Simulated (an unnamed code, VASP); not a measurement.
# Cross-check of InGaP2 between VASP and the unnamed code, part 2 of 2

Wanted: the spread between two codes on one cell, functional and k mesh. Of the first pair: The structure shown is the start of the unnamed-code relaxation below; VASP solves that cell, so the two are compared at the walk's first step.

VASP 6.6.1 and the unnamed code.

So far: The starting structure; the unnamed code: relaxation, LDA.

### 3. VASP: single point, LDA, start cell, pair 1

Level of this step: LDA; plane waves and PAW (Ga_d, P, In_d) (VASP).

The same cell, functional (in two slightly different forms), mesh and smearing now go to VASP, with its own data sets.

Lines of VASP's logs that name or quote its potential files are left out.

File INCAR:

```
SYSTEM = InGaP2
PREC = Accurate
ENCUT = 400
EDIFF = 1E-06
NELM = 120
ISMEAR = -1
SIGMA = 0.02
LREAL = .FALSE.
ALGO = Normal
GGA = PW92
NBANDS = 89
LORBIT = 11
LWAVE = .FALSE.
LCHARG = .FALSE.
ISIF = 2
LASPH = .TRUE.
GGA_COMPAT = .FALSE.
EFERMI = MIDGAP
KPAR = 4
```

File POSCAR:

```
InGaP2
1.0
    3.9992190000      0.0000000000      0.0000000000
    0.0000000000      3.9992190000      0.0000000000
    0.0000000000      0.0000000000     22.6230000000
Ga P In
4 8 4
Direct
    0.0000000000      0.0000000000      0.0000000000
    0.5000000000      0.5000000000      0.1154737214
    0.0000000000      0.0000000000      0.2309474871
    0.5000000000      0.5000000000      0.3464212085
    0.5000000000      0.0000000000      0.0577368607
    0.0000000000      0.5000000000      0.1732106264
    0.5000000000      0.0000000000      0.2886843478
    0.0000000000      0.5000000000      0.4041581134
    0.5000000000      0.0000000000      0.5291581134
    0.0000000000      0.5000000000      0.6636843478
    0.5000000000      0.0000000000      0.7982106264
    0.0000000000      0.5000000000      0.9327368607
    0.0000000000      0.0000000000      0.4618949741
    0.5000000000      0.5000000000      0.5964212085
    0.0000000000      0.0000000000      0.7309474871
    0.5000000000      0.5000000000      0.8654737214
```

File KPOINTS:

```
Automatic mesh
0
Gamma
6 6 1
0 0 0
```

Potentials, in the order of the species: Ga_d, P and In_d (LDA family, release 64).

Launch:

```sh
mpirun -np 4 vasp_std
```

Numbers of over 12 decimals in the logs are rounded to 6 here.

The log of the run:

```text
[banner, memory and clock lines left out]
running    4 mpi-ranks, on    1 nodes
 distrk:  each k-point on    1 cores,    4 groups
 distr:  one band on    1 cores,    1 groups

 POSCAR found type information on POSCAR GaP In
 POSCAR found :  3 types and      16 ions
|                                                                             |
|               ----> ADVICE to this user running VASP <----                  |
|                                                                             |
|     You enforced a specific xc type in the INCAR file but a different       |
|     [... a line on the potential file left out ...]
|     I HOPE YOU KNOW WHAT YOU ARE DOING!                                     |
|                                                                             |

 LDA part: xc-table for (Slater(with rela. corr.)+PW92), standard interpolation
 POSCAR, INCAR and KPOINTS ok, starting setup
 FFT: planning ... GRIDC
 FFT: planning ... GRID_SOFT
 FFT: planning ... GRID
 WAVECAR not read
 entering main loop
       N       E                     dE             d eps       ncg     rms          rms(c)
DAV:   1     0.143821236703E+04    0.14382E+04   -0.53298E+04  3072   0.182E+03
DAV:   2     0.208780797023E+03   -0.12294E+04   -0.11827E+04  2984   0.542E+02
DAV:   3    -0.578187470933E+02   -0.26660E+03   -0.25275E+03  3239   0.220E+02
DAV:   4    -0.815035438883E+02   -0.23685E+02   -0.23275E+02  3623   0.639E+01
DAV:   5    -0.826771163949E+02   -0.11736E+01   -0.11658E+01  4144   0.149E+01    0.166E+01
DAV:   6    -0.799868909568E+02    0.26902E+01   -0.51580E+00  4056   0.167E+01    0.850E+00
DAV:   7    -0.796832291011E+02    0.30366E+00   -0.26355E+00  4144   0.527E+00    0.282E+00
DAV:   8    -0.796388059052E+02    0.44423E-01   -0.37732E-01  3928   0.405E+00    0.152E+00
DAV:   9    -0.796413628608E+02   -0.25570E-02   -0.34591E-02  3752   0.103E+00    0.101E+00
DAV:  10    -0.796387780100E+02    0.25849E-02   -0.93485E-03  4008   0.908E-01    0.508E-01
DAV:  11    -0.796384978283E+02    0.28018E-03   -0.47332E-03  4392   0.592E-01    0.130E-01
DAV:  12    -0.796384841645E+02    0.13664E-04   -0.95497E-04  3648   0.291E-01    0.105E-01
DAV:  13    -0.796384860062E+02   -0.18416E-05   -0.25146E-04  4200   0.112E-01    0.213E-02
DAV:  14    -0.796384883550E+02   -0.23488E-05   -0.73385E-05  3640   0.388E-02    0.989E-03
DAV:  15    -0.796384882332E+02    0.12187E-06   -0.42604E-06  2344   0.357E-02
   1 F= -.79638488E+02 E0= -.79638488E+02  d E =-.433754E-09
```

OUTCAR, selected parts (step 3):

```text
ion  position               nearest neighbor table
   1  0.000  0.000  0.000-   5 2.39   5 2.39  12 2.51  12 2.51
   2  0.500  0.500  0.115-   5 2.39   5 2.39   6 2.39   6 2.39
   3  0.000  0.000  0.231-   7 2.39   7 2.39   6 2.39   6 2.39
   4  0.500  0.500  0.346-   7 2.39   7 2.39   8 2.39   8 2.39
   5  0.500  0.000  0.058-   1 2.39   1 2.39   2 2.39   2 2.39
   6  0.000  0.500  0.173-   3 2.39   3 2.39   2 2.39   2 2.39
   7  0.500  0.000  0.289-   3 2.39   4 2.39   4 2.39   3 2.39
   8  0.000  0.500  0.404-  13 2.39  13 2.39   4 2.39   4 2.39
   9  0.500  0.000  0.529-  14 2.51  14 2.51  13 2.51  13 2.51
  10  0.000  0.500  0.664-  14 2.51  15 2.51  15 2.51  14 2.51
  11  0.500  0.000  0.798-  16 2.51  16 2.51  15 2.51  15 2.51
  12  0.000  0.500  0.933-  16 2.51  16 2.51   1 2.51   1 2.51
  13  0.000  0.000  0.462-   8 2.39   8 2.39   9 2.51   9 2.51
  14  0.500  0.500  0.596-   9 2.51   9 2.51  10 2.51  10 2.51
  15  0.000  0.000  0.731-  11 2.51  11 2.51  10 2.51  10 2.51
  16  0.500  0.500  0.865-  11 2.51  11 2.51  12 2.51  12 2.51

  LATTYP: Found a simple tetragonal cell.
 ALAT       =     3.9992190000
 C/A-ratio  =     5.6568545008

 Subroutine GETGRP returns: Found  4 space group operations
 (whereof  4 operations were pure point group operations)

The static configuration has the point symmetry C_2v.

 Found     16 irreducible k-points:

   k-points           NKPTS =     16   k-points in BZ     NKDIM =     16   number of bands    NBANDS=     89

   dimension x,y,z NGX =    28 NGY =   28 NGZ =  150
   dimension x,y,z NGXF=    56 NGYF=   56 NGZF=  300

   ENCUT  =  400.0 eV  29.40 Ry    5.42 a.u.   6.52  6.52 36.89*2*pi/ulx,y,z

   NELECT =     144.0000    total number of electrons

 k-points in reciprocal lattice and weights: Automatic mesh
   0.00000000  0.00000000  0.00000000       0.028
   0.16666667  0.00000000  0.00000000       0.056
   0.00000000  0.16666667  0.00000000       0.056
   0.33333333  0.00000000  0.00000000       0.056
   0.00000000  0.33333333  0.00000000       0.056
   0.50000000  0.00000000  0.00000000       0.028
   0.00000000  0.50000000  0.00000000       0.028
   0.16666667  0.16666667  0.00000000       0.111
   0.33333333  0.16666667  0.00000000       0.111
[...]
-0.33333333  0.50000000  0.00000000       0.056
   0.50000000  0.50000000  0.00000000       0.028

 average (electrostatic) potential at core
       1 -66.2665       2 -66.4389       3 -66.4441       4 -66.4663       5 -84.5234
       6 -84.5116       7 -84.5081       8 -84.4676       9 -84.0132      10 -84.0166
      11 -84.0189      12 -84.0684      13 -95.5072      14 -95.2796      15 -95.2769
      16 -95.2543

 E-fermi :   5.3774

 k-point     1 :       0.0000    0.0000    0.0000
  band No.  band energies     occupation
    ...
     68       4.3894      2.00000
     69       4.4075      2.00000
     70       4.8143      2.00000
     71       4.9870      2.00000
     72       5.0012      2.00000
     73       5.7485      0.00000
     74       5.8278      0.00000
     75       5.9301      0.00000
     76       6.3395      0.00000
     77       6.5607      0.00000
    ...

 k-point     2 :       0.1667    0.0000    0.0000
  band No.  band energies     occupation
    ...
     68       4.2236      2.00000
     69       4.3943      2.00000
     70       4.4037      2.00000
     71       4.4133      2.00000
     72       4.9127      2.00000
     73       6.2108      0.00000
     74       6.6344      0.00000
     75       6.7801      0.00000
     76       6.8039      0.00000
     77       7.0203      0.00000
    ...

 k-point     3 :       0.0000    0.1667    0.0000
  band No.  band energies     occupation
    ...
     68       4.2152      2.00000
     69       4.3963      2.00000
     70       4.4163      2.00000
     71       4.4253      2.00000
     72       4.9302      2.00000
     73       6.1890      0.00000
     74       6.5421      0.00000
     75       6.6895      0.00000
     76       6.7878      0.00000
     77       6.9901      0.00000
    ...

  Total       -4.4751984     -2.5289576     -3.5786230      0.0000000      0.0000000      0.0000000
  in kB      -19.8162880    -11.1982863    -15.8462303      0.0000000      0.0000000      0.0000000
  external PRESSURE =     -15.6202682 kB  Pullay stress =       0.0000000 kB

  energy-cutoff  :      400.00
  volume of cell :      361.83
      direct lattice vectors                 reciprocal lattice vectors
     3.999219000  0.000000000  0.000000000     0.250048822  0.000000000  0.000000000
     0.000000000  3.999219000  0.000000000     0.000000000  0.250048822  0.000000000
     0.000000000  0.000000000 22.623000000     0.000000000  0.000000000  0.044202802

 POSITION                                       TOTAL-FORCE (eV/Angst)
 -----------------------------------------------------------------------------------
      0.00000      0.00000      0.00000         0.000000      0.000000     -1.227619
      1.99961      1.99961      2.61236         0.000000      0.000000      0.003736
      0.00000      0.00000      5.22473         0.000000      0.000000      0.004145
      1.99961      1.99961      7.83709         0.000000      0.000000     -0.116827
      1.99961      0.00000      1.30618         0.000000      0.000000     -0.093000
      0.00000      1.99961      3.91854         0.000000      0.000000     -0.001983
      1.99961      0.00000      6.53091         0.000000      0.000000      0.001333
      0.00000      1.99961      9.14327         0.000000      0.000000     -1.571306
      1.99961      0.00000     11.97114         0.000000      0.000000      0.110755
      0.00000      1.99961     15.01453         0.000000      0.000000      0.000291
      1.99961      0.00000     18.05792         0.000000      0.000000     -0.000471
      0.00000      1.99961     21.10131         0.000000      0.000000      1.241290
      0.00000      0.00000     10.44945         0.000000      0.000000      1.567035
      1.99961      1.99961     13.49284         0.000000      0.000000     -0.007781
      0.00000      0.00000     16.53623         0.000000      0.000000     -0.000571
      1.99961      1.99961     19.57961         0.000000      0.000000      0.090971
 -----------------------------------------------------------------------------------
    total drift:                                0.000000      0.000000      0.000103

  FREE ENERGIE OF THE ION-ELECTRON SYSTEM (eV)
  ---------------------------------------------------
  free  energy   TOTEN  =       -79.6384882332 eV

  energy  without entropy=      -79.6384882327  energy(sigma->0) =      -79.63848823

 total charge
# of ion       s       p       d       tot
------------------------------------------
    1        0.875   0.749   9.991  11.615
    2        0.875   0.818  10.004  11.697
    3        0.874   0.820  10.003  11.697
    4        0.875   0.817  10.005  11.698
    5        1.030   1.485   0.000   2.515
    6        1.028   1.490   0.000   2.519
    7        1.028   1.492   0.000   2.520
    8        1.027   1.542   0.000   2.569
    9        1.032   1.507   0.000   2.539
   10        1.033   1.503   0.000   2.536
   11        1.033   1.502   0.000   2.535
   12        1.036   1.459   0.000   2.495
   13        0.858   0.911   9.913  11.682
   14        0.847   0.816   9.901  11.564
   15        0.847   0.815   9.901  11.563
   16        0.848   0.817   9.900  11.564
--------------------------------------------------
tot         15.145  18.544  79.619 113.309

[... 3 further parts left out ...]
```

The run ends at a pressure of -1.56 GPa, with forces up to 1.6 eV/Å.

### 4. Side by side

Known differences besides the potentials themselves: the cutoff is 420 eV in the unnamed code and 400 eV in VASP; VASP's log shows a relativistic correction to its local exchange, the unnamed code's none. Total energies have different zeros and are not compared.

Forces on 7 of the 16 atoms, those with the largest forces and the largest differences (eV/Å; atoms numbered as in POSCAR):

| atom | unnamed code x, y, z | VASP x, y, z |
| --- | --- | --- |
| Ga1 | 0.000, 0.000, -1.223 | 0.000, 0.000, -1.228 |
| Ga4 | 0.000, 0.000, -0.114 | 0.000, 0.000, -0.117 |
| P5 | 0.000, 0.000, -0.094 | 0.000, 0.000, -0.093 |
| P8 | 0.000, 0.000, -1.577 | 0.000, 0.000, -1.571 |
| P9 | 0.000, 0.000, 0.110 | 0.000, 0.000, 0.111 |
| P12 | 0.000, 0.000, 1.241 | 0.000, 0.000, 1.241 |
| In13 | 0.000, 0.000, 1.571 | 0.000, 0.000, 1.567 |

The forces differ by 1.4 meV/Å r.m.s., which is 0.3 % of the r.m.s. force of 0.409 eV/Å (both taken over all components).

### 5. The unnamed code: relaxation, LDA

This run makes the geometry at which the two programs are then compared. The cell compared in this pair holds 356.72 Å³, against 361.83 Å³ for the pair before.

The structure compared here is the end of the unnamed-code relaxation.

This is the run of step 2 again, met here at its other cell.

### 6. VASP: single point, LDA, cell relaxed in part, pair 2

The same cell, functional (in two slightly different forms), mesh and smearing now go to VASP, with its own data sets.

Changes to INCAR since step 3:

```diff
@@ -2,3 +2,3 @@
 PREC = Accurate
-ENCUT = 400
+ENCUT = 500
 EDIFF = 1E-06
```

File POSCAR:

```
InGaP2
1.0
    3.9992191777      0.0000000000      0.0000000000
    0.0000000000      3.9992191777      0.0000000000
    0.0000000000      0.0000000000     22.3036882376
Ga P In
4 8 4
Direct
    0.0000000000      0.0000000000      0.9955105174
    0.5000000000      0.5000000000      0.1107242784
    0.0000000000      0.0000000000      0.2260036932
    0.5000000000      0.5000000000      0.3413307119
    0.5000000000      0.0000000000      0.0531342275
    0.0000000000      0.5000000000      0.1683750459
    0.5000000000      0.0000000000      0.2836241861
    0.0000000000      0.5000000000      0.3984675915
    0.5000000000      0.0000000000      0.5336566727
    0.0000000000      0.5000000000      0.6685479590
    0.5000000000      0.0000000000      0.8033366701
    0.0000000000      0.5000000000      0.9384589983
    0.0000000000      0.0000000000      0.4663192462
    0.5000000000      0.5000000000      0.6010691355
    0.0000000000      0.0000000000      0.7359661826
    0.5000000000      0.5000000000      0.8706346769
```

KPOINTS is that of step 3.

Launch:

```sh
mpirun -np 4 vasp_std
```

The log of the run:

```text
[banner, memory and clock lines left out]
running    4 mpi-ranks, on    1 nodes
[...]
[... a notice as in an earlier step ...]

 LDA part: xc-table for (Slater(with rela. corr.)+PW92), standard interpolation
 POSCAR, INCAR and KPOINTS ok, starting setup
[...]
entering main loop
       N       E                     dE             d eps       ncg     rms          rms(c)
DAV:   1     0.158653506504E+04    0.15865E+04   -0.60268E+04  3040   0.211E+03
DAV:   2     0.266345508662E+03   -0.13202E+04   -0.12664E+04  2872   0.623E+02
DAV:   3    -0.499101239758E+02   -0.31626E+03   -0.29709E+03  3232   0.244E+02
DAV:   4    -0.815624041480E+02   -0.31652E+02   -0.31074E+02  3633   0.737E+01
[...]
DAV:  13    -0.800070254858E+02   -0.37480E-06   -0.14862E-04  4168   0.125E-01    0.387E-02
DAV:  14    -0.800070287528E+02   -0.32670E-05   -0.59593E-05  3784   0.550E-02    0.179E-02
DAV:  15    -0.800070286472E+02    0.10558E-06   -0.93846E-06  3080   0.416E-02
   1 F= -.80007029E+02 E0= -.80007029E+02  d E =-.532410E-11
```

OUTCAR, selected parts (step 6):

```text
  Total       -2.5972613     -2.5816739     -0.0362006      0.0000000      0.0000000      0.0000000
  in kB      -11.6653864    -11.5953768     -0.1625919      0.0000000      0.0000000      0.0000000
  external PRESSURE =      -7.8077850 kB  Pullay stress =       0.0000000 kB

 POSITION                                       TOTAL-FORCE (eV/Angst)
 -----------------------------------------------------------------------------------
      0.00000      0.00000     22.20356         0.000000      0.000000     -0.003091
      1.99961      1.99961      2.46956         0.000000      0.000000      0.006316
      0.00000      0.00000      5.04072         0.000000      0.000000      0.001702
      1.99961      1.99961      7.61293         0.000000      0.000000      0.002742
      1.99961      0.00000      1.18509         0.000000      0.000000      0.007523
      0.00000      1.99961      3.75538         0.000000      0.000000     -0.002231
      1.99961      0.00000      6.32587         0.000000      0.000000      0.000866
      0.00000      1.99961      8.88730         0.000000      0.000000     -0.004792
      1.99961      0.00000     11.90251         0.000000      0.000000      0.002941
      0.00000      1.99961     14.91109         0.000000      0.000000     -0.008502
      1.99961      0.00000     17.91737         0.000000      0.000000     -0.001741
      0.00000      1.99961     20.93110         0.000000      0.000000     -0.002882
      0.00000      0.00000     10.40064         0.000000      0.000000      0.004000
      1.99961      1.99961     13.40606         0.000000      0.000000      0.009366
      0.00000      0.00000     16.41476         0.000000      0.000000     -0.009112
      1.99961      1.99961     19.41836         0.000000      0.000000     -0.003104
 -----------------------------------------------------------------------------------
    total drift:                                0.000000      0.000000     -0.000081

  FREE ENERGIE OF THE ION-ELECTRON SYSTEM (eV)
  ---------------------------------------------------
  free  energy   TOTEN  =       -80.0070286472 eV

  energy  without entropy=      -80.0070286472  energy(sigma->0) =      -80.00702865

[... 1 part as in an earlier step ...]

[... 2 further parts left out ...]
[key lines of the parts left out:]
E-fermi :   5.5144
```

The run ends at a pressure of -0.78 GPa, with forces up to 0.0094 eV/Å.

### 7. Comparison

What differs besides the data sets and the points named for the pairs above, as far as they apply: the cutoff is 420 eV in the unnamed code and 500 eV in VASP; the unnamed code's pressure holds a Pulay correction, VASP's none. Total energies have different zeros and are not compared.

Both answers:

| quantity | unnamed code | VASP | difference |
| --- | --- | --- | --- |
| pressure (GPa) | -0.79 | -0.78 | -0.01 |
| gap on the k mesh (eV) | 0.923 | 0.942 | -0.019 |

A gap on the mesh is an upper bound, since the band edges may lie between its points.

### 8. Results

* r.m.s. force difference (single point, LDA, start cell, pair 1): 0.33 % of the r.m.s. force
* difference in gap on the k mesh (single point, LDA, cell relaxed in part, pair 2): -0.019 eV

**Reading.** The difference in gap on the k mesh is -0.019 eV (single point, LDA, cell relaxed in part, pair 2), within the 0.08 eV picked in this series as the mark of a large difference. How closely two codes agree says nothing of how well the functional describes the real material.

[Lines on the potential files, build, host, timing and source positions are cut from VASP's logs without a mark.]

[Logs are printed without paths, hosts, clocks, repeated set-up lines and the standing remarks that a program may print on its own settings, such as how far it seeks lower states.]

[Hosts, paths, dates, database ids (printed as entryN), source tags and the programs' standing remarks are cut or masked in the printed files.]

[VASP runs that did not converge can be left out without a line of their own.]
